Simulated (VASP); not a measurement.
# Ca2TiN2 (P4mm) in VASP: a series of runs

Runs on Ca2TiN2. Level: PBE. Tasks: relaxation of cell and atoms.

Program: VASP 6.6.1. These are calculated values, not measurements. Logs are shortened: lines on timing, memory, paths and dates and some standing lists are left out, and cuts for length are marked.

## (1) Starting point

The structure is tetragonal, space group P4mm (No. 99). The conventional cell has a = 3.924 Å, b = 3.924 Å, c = 5.474 Å, α = 90.00°, β = 90.00°, γ = 90.00°. Ca (site symmetry 4mm) has 4 N at 1.98 Å as nearest neighbours. Ca (site symmetry 4mm) has 2 Ti at 2.61 to 2.87 Å and 4 N at 2.88 Å as nearest neighbours. Ti (site symmetry 4mm) has 4 N at 2.02 Å as nearest neighbours. N (site symmetry 2mm) has 2 Ca at 1.98 Å and 2 Ti at 2.02 Å as nearest neighbours.

The cell was built by a generator and needn't be a form met in nature.

## (2) Relaxation of cell and atoms, PBE

Input file INCAR:

```
  PREC = Normal
  ENCUT = 520
  EDIFF = 1E-4
  ISMEAR = 0
  SIGMA = 0.15
  LREAL = False
  LASPH = True
  NELM = 60
  ALGO = Fast
  ISIF = 3
  LWAVE = False
  LCHARG = False
  GGA = PE
  IBRION = 2
  NSW = 24
  EDIFFG = -0.08
```

Input file KPOINTS:

```
Automatic mesh
0
Gamma
  4 4 3
```

Input file POSCAR:

```
Ca2TiN2
1.0
    3.9236928200      0.0000000000      0.0000000000
    0.0000000000      3.9236928200      0.0000000000
    0.0000000000      0.0000000000      5.4743061300
Ca Ti N
2 1 2
Direct
    0.0000000000      0.0000000000      0.3740154900
    0.5000000000      0.5000000000      0.0352409600
    0.5000000000      0.5000000000      0.5112318000
    0.5000000000      0.0000000000      0.4214025400
    0.0000000000      0.5000000000      0.4214025400
```

Potentials or basis: VASP PAW PBE potentials, release 64 (Ca_sv, Ti_sv, N).

On the command line:

```sh
> cat potpaw_PBE.64/Ca_sv/POTCAR potpaw_PBE.64/Ti_sv/POTCAR potpaw_PBE.64/N/POTCAR > POTCAR
> mpirun -np 1 vasp_std > vasp.out
```

OUTCAR:

```text
PREC = Normal
   ENCUT = 520
   EDIFF = 1E-4
   ISMEAR = 0
   LREAL = False
   LASPH = True
   NELM = 60
   ISIF = 3
   GGA = PE
   IBRION = 2
   NSW = 24
   EDIFFG = -0.08

 ion  position               nearest neighbor table
   1  0.000  0.000  0.374-   4 1.98   5 1.98   5 1.98   4 1.98   3 2.87   3 2.87   3 2.87   3 2.87

   2  0.500  0.500  0.035-   3 2.61   3 2.87
   3  0.500  0.500  0.511-   4 2.02   5 2.02   4 2.02   5 2.02   2 2.61   2 2.87   1 2.87   1 2.87
                             1 2.87   1 2.87
   4  0.500  0.000  0.421-   1 1.98   1 1.98   3 2.02   3 2.02
   5  0.000  0.500  0.421-   1 1.98   1 1.98   3 2.02   3 2.02

  LATTYP: Found a simple tetragonal cell.
 ALAT       =     3.9236928200
 C/A-ratio  =     1.3951923306

  Lattice vectors:

 A1 = (   3.9236928200,   0.0000000000,   0.0000000000)
 A2 = (   0.0000000000,   3.9236928200,   0.0000000000)
 A3 = (   0.0000000000,   0.0000000000,   5.4743061300)

Analysis of symmetry for initial positions (statically):
=====================================================================
 Subroutine PRICEL returns:
 Original cell was already a primitive cell.

 Routine SETGRP: Setting up the symmetry group for a
 simple tetragonal supercell.

 Subroutine GETGRP returns: Found  8 space group operations
 (whereof  8 operations were pure point group operations)
 out of a pool of 16 trial point group operations.

The static configuration has the point symmetry C_4v.

Analysis of symmetry for dynamics (positions and initial velocities):
=====================================================================
 Subroutine PRICEL returns:
 Original cell was already a primitive cell.

 Routine SETGRP: Setting up the symmetry group for a
 simple tetragonal supercell.

 Subroutine GETGRP returns: Found  8 space group operations
 (whereof  8 operations were pure point group operations)
 out of a pool of 16 trial point group operations.

The dynamic configuration has the point symmetry C_4v.

 Subroutine INISYM returns: Found  8 space group operations
 (whereof  8 operations are pure point group operations),
 and found     1 'primitive' translations

----------------------------------------------------------------------------------------

                                     Primitive cell

  volume of cell :      84.2789

  direct lattice vectors                    reciprocal lattice vectors
     3.923692820  0.000000000  0.000000000     0.254861949  0.000000000  0.000000000
     0.000000000  3.923692820  0.000000000     0.000000000  0.254861949  0.000000000
     0.000000000  0.000000000  5.474306130     0.000000000  0.000000000  0.182671553

  length of vectors
     3.923692820  3.923692820  5.474306130     0.254861949  0.254861949  0.182671553

  position of ions in fractional coordinates (direct lattice)
     0.000000000  0.000000000  0.374015490
     0.500000000  0.500000000  0.035240960
     0.500000000  0.500000000  0.511231800
     0.500000000  0.000000000  0.421402540
     0.000000000  0.500000000  0.421402540

  ion indices of the primitive-cell ions
   primitive index   ion index
                 1           1
                 2           2
                 3           3
                 4           4
                 5           5

----------------------------------------------------------------------------------------

 KPOINTS: Automatic mesh

Automatic generation of k-mesh.
 Grid dimensions read from file:
 generate k-points for:    4    4    3

 Generating k-lattice:

  Cartesian coordinates                     Fractional coordinates (reciprocal lattice)
     0.063715487  0.000000000  0.000000000     0.250000000  0.000000000  0.000000000
     0.000000000  0.063715487  0.000000000     0.000000000  0.250000000  0.000000000
     0.000000000  0.000000000  0.060890518     0.000000000  0.000000000  0.333333333

  Length of vectors
     0.063715487  0.063715487  0.060890518

  Shift w.r.t. Gamma in fractional coordinates (k-lattice)
     0.000000000  0.000000000  0.000000000

 Subroutine IBZKPT returns following result:
[... 20 lines left out ...]
   total plane-waves  NPLWV =  18432
   dimension x,y,z NGX =    24 NGY =   24 NGZ =   32
   dimension x,y,z NGXF=    48 NGYF=   48 NGZF=   64
   ions per type =               2   1   2
   NGX,Y,Z   is equivalent  to a cutoff of  10.17, 10.17,  9.72 a.u.
   NGXF,Y,Z  is equivalent  to a cutoff of  20.34, 20.34, 19.44 a.u.
 SYSTEM =  unknown system
   PREC   = normal    normal or accurate (medium, high low for compatibility)
   ISTART =      0    job   : 0-new  1-cont  2-samecut
   ICHARG =      2    charge: 1-file 2-atom 10-const
   ISPIN  =      1    spin polarized calculation?
   LNONCOLLINEAR =      F non collinear calculations
   LSORBIT =      F    spin-orbit coupling
   LASPH  =      T    aspherical Exc in radial PAW
   ENCUT  =  520.0 eV  38.22 Ry    6.18 a.u.   7.30  7.30 10.18*2*pi/ulx,y,z
   NELM   =     60;   NELMIN=  2; NELMDL= -5     # of ELM steps
   EDIFF  = 0.1E-03   stopping-criterion for ELM
   LREAL  =      F    real-space projection
   EDIFFG = -.8E-01   stopping-criterion for IOM
   NSW    =     24    number of steps for IOM
   IBRION =      2    ionic relax: 0-MD 1-quasi-New 2-CG
   NFREE  =      1    steps in history (QN), initial steepest desc. (CG)
   ISIF   =      3    stress and relaxation
   ISYM   =      2    0-nonsym 1-usesym 2-fastsym
   POTIM  = 0.5000    time-step for ionic-motion
   TEBEG  =    0.0;   TEEND  =   0.0 temperature during run
   PSTRESS=    0.0 pullay stress
   NELECT =      42.0000    total number of electrons
   NUPDOWN=      -1.0000    fix difference up-down
   EMIN   =  10.00;   EMAX   =-10.00  energy-range for DOS
   EFERMI =   0.00;   METHOD = LEGACY
   ISMEAR =     0;   SIGMA  =   0.15  broadening in eV -4-tet -1-fermi 0-gaus
   EFERMI_NEDOS =   21; number of points for ismear=-14 and -15
   IALGO  =     68    algorithm
   IMIX   =      4    mixing-type and parameters
     AMIX     =   0.40;   BMIX     =  1.00
     AMIX_MAG =   1.60;   BMIX_MAG =  1.00
  volume/ion in A,a.u.               =      16.86       113.75
  Fermi-wavevector in a.u.,A,eV,Ry     =   1.297931  2.452734 22.920709  1.684625
  Thomas-Fermi vector in A             =   2.429292
   LORBIT       =      0    0 simple, 1 ext, 2 COOP (PROOUT), +10 PAW based schemes
   GGA     = PE    functional components
   LHFCALC =     F    Hartree Fock is set to
   AEXX    =    0.0000 exact exchange contribution
   IVDW    =     0    specifies the selected vdW correction
   LEPSILON=     F    determine dielectric tensor
   LRPA    =     F    only Hartree local field effects (RPA)
 conjugate gradient relaxation of ions
 non-spin polarized calculation
 RMM-DIIS sequential band-by-band and
 Gauss-broadening in eV      SIGMA  =   0.15
  energy-cutoff  :      520.00
  volume of cell :       84.28
 maximum number of plane-waves:      2293
   NGX = 15   NGY = 15   NGZ = 21

--------------------------------------- Ionic step        1  -------------------------------------------

 number of electron      41.9999963 magnetization

 Free energy of the ion-electron system (eV)
  ---------------------------------------------------
  ext. energy  EPLUGINS =         0.00000000
  ---------------------------------------------------
  free energy    TOTEN  =       -27.67115781 eV

  energy without entropy =      -27.63282426  energy(sigma->0) =      -27.65199104

------------------------ aborting loop because EDIFF is reached ----------------------------------------

  FORCE on cell =-STRESS in cart. coord.  units (eV):
  Direction    XX          YY          ZZ          XY          YZ          ZX
  --------------------------------------------------------------------------------------
  -------------------------------------------------------------------------------------
  Total       19.6782222     19.6782222      6.9383827      0.0000000      0.0000000     -0.0000000
  in kB      374.0910890    374.0910890    131.9015053      0.0000000      0.0000000     -0.0000000
  external PRESSURE =     293.3612277 kB  Pullay stress =       0.0000000 kB
[... 26 lines left out ...]
--------------------------------------- Ionic step        2  -------------------------------------------

 number of electron      42.0000039 magnetization

------------------------ aborting loop EDIFF was not reached (unconverged)  ----------------------------

  FORCE on cell =-STRESS in cart. coord.  units (eV):
  Direction    XX          YY          ZZ          XY          YZ          ZX
  --------------------------------------------------------------------------------------
  -------------------------------------------------------------------------------------
  Total      -26.5068547    -26.5068547     -2.9571580      0.0000000      0.0000000      0.0000000
  in kB     -333.5888500   -333.5888500    -37.2158427      0.0000000      0.0000000      0.0000000
  external PRESSURE =    -234.7978476 kB  Pullay stress =       0.0000000 kB
[... 59 lines left out ...]
  FREE ENERGIE OF THE ION-ELECTRON SYSTEM (eV)
  ---------------------------------------------------
  free  energy   TOTEN  =       -29.5204605299 eV

  energy  without entropy=      -29.4779137544  energy(sigma->0) =      -29.49918714

 E-fermi :   3.2791     XC(G=0):  -8.9268

 val. band max:        3.2506415055   @ k =   0.5000   0.2500   0.3333
 cond. band min:       3.2837226141   @ k =   0.5000   0.5000   0.3333
 fundamental gap:      0.0330811086
 Fermi energy:         3.2791096526

 k-point     1 :       0.0000    0.0000    0.0000
  band No.  band energies     occupation
      1     -53.8004      2.00000
      2     -38.6957      2.00000
      3     -34.8827      2.00000
      4     -30.1326      2.00000
      5     -30.0100      2.00000
      6     -30.0100      2.00000
[... 325 lines left out ...]
     24       4.6075      0.00000
     25       5.9727      0.00000

[... ionic steps 4 to 16 ...]

--------------------------------------- Ionic step       17  -------------------------------------------

 number of electron      41.9999990 magnetization

------------------------ aborting loop because EDIFF is reached ----------------------------------------
[... 73 lines left out ...]
--------------------------------------- Ionic step       19  -------------------------------------------

 number of electron      41.9999984 magnetization

 Free energy of the ion-electron system (eV)
  ---------------------------------------------------
  ext. energy  EPLUGINS =         0.00000000
  ---------------------------------------------------
  free energy    TOTEN  =       -29.91535712 eV

  energy without entropy =      -29.86834267  energy(sigma->0) =      -29.89184989

 E-fermi :   2.9993     XC(G=0):  -8.8184

 val. band max:        2.9826792192   @ k =   0.5000   0.5000   0.3333
 cond. band min:       3.0102752909   @ k =   0.2500   0.0000   0.0000
 fundamental gap:      0.0275960717
 Fermi energy:         2.9993074950

 k-point     1 :       0.0000    0.0000    0.0000
  band No.  band energies     occupation
      1     -53.8336      2.00000
      2     -39.5462      2.00000
      3     -35.1890      2.00000
      4     -30.2525      2.00000
      5     -29.9963      2.00000
      6     -29.9963      2.00000
[... 357 lines left out ...]
  FREE ENERGIE OF THE ION-ELECTRON SYSTEM (eV)
  ---------------------------------------------------
  free  energy   TOTEN  =       -29.9153571163 eV

  energy  without entropy=      -29.8683426733  energy(sigma->0) =      -29.89184989

 reached required accuracy - stopping structural energy minimisation
```

It took 6.2 min on 1 thread of Intel Xeon Platinum 8259CL at 2.50GHz (Skylake/Cascade Lake), shared host; peak memory 0.17 GiB.

Results:

```
Free energy                            : -29.9154 eV
Relaxed volume                         : 21.67 Å³/atom
Relaxed cell                           : a = 4.168 Å, b = 4.168 Å, c = 6.235 Å, α = 90.00°, β = 90.00°, γ = 90.00°
Space group after relaxing (to 0.05 Å) : P4mm (No. 99)
Energy gained by relaxing              : 448.8 meV/atom
Ionic steps                            : 19
Pressure after relaxing                : 0.0 GPa
Largest force after relaxing           : 0.066 eV/Å
Band gap on the k mesh                 : none (metal or under the smearing width)
```

Forces in eV/Å, atoms in the order of the input:
```
Ca   0.000  0.000  0.029
Ca   0.000  0.000 -0.066
Ti   0.000  0.000 -0.046
N    0.000  0.000  0.042
N    0.000  0.000  0.042
```

Step by step:
```tsv
step	energy change (eV)	largest force (eV/Å)	pressure (GPa)	volume (Å³)
1	0.0000	2.2218	29.34	84.28
2	0.7070	1.2970	-23.48	127.31
3	-1.8493	1.5316	1.44	103.25
4	-1.8617	1.5490	1.25	103.87
5	-1.8632	1.5814	0.70	104.60
6	-2.0307	0.3402	-0.11	107.48
7	-2.0553	0.7060	-0.51	109.21
8	-2.1395	0.4535	0.45	109.33
9	-2.1596	0.6413	1.39	109.33
10	-2.1968	0.2063	-1.54	113.01
11	-2.1984	0.2154	-1.19	112.49
12	-2.2229	0.1775	-0.83	111.16
13	-2.2315	0.2122	-0.30	109.55
14	-2.2324	0.2039	-0.39	109.80
15	-2.2378	0.1393	0.29	108.62
16	-2.2383	0.1069	0.51	108.23
17	-2.2417	0.1434	0.17	108.29
18	-2.2426	0.1995	-0.01	108.33
19	-2.2442	0.0665	0.04	108.34
```

Final structure:
```cif
data_structure
_symmetry_space_group_name_H-M 'P 1'
_symmetry_Int_Tables_number 1
_cell_length_a 4.1682
_cell_length_b 4.1682
_cell_length_c 6.2355
_cell_angle_alpha 90.000
_cell_angle_beta 90.000
_cell_angle_gamma 90.000
_cell_volume 108.34
loop_
_atom_site_label
_atom_site_type_symbol
_atom_site_fract_x
_atom_site_fract_y
_atom_site_fract_z
_atom_site_occupancy
Ca1 Ca 0.00000 0.00000 0.33529 1
Ca2 Ca 0.50000 0.50000 0.01768 1
Ti1 Ti 0.50000 0.50000 0.50324 1
N1 N 0.50000 0.00000 0.45354 1
N2 N 0.00000 0.50000 0.45354 1
```

Caveat: the k mesh is coarse (spacing up to 0.40 Å⁻¹), so the values aren't converged; the volume moved by over 15 % at a fixed basis, so the end points are rough; the relaxation stopped at a loose force limit of 0.08 eV/Å, so its end isn't a converged minimum.

(Part 1 of 2 ends here.)
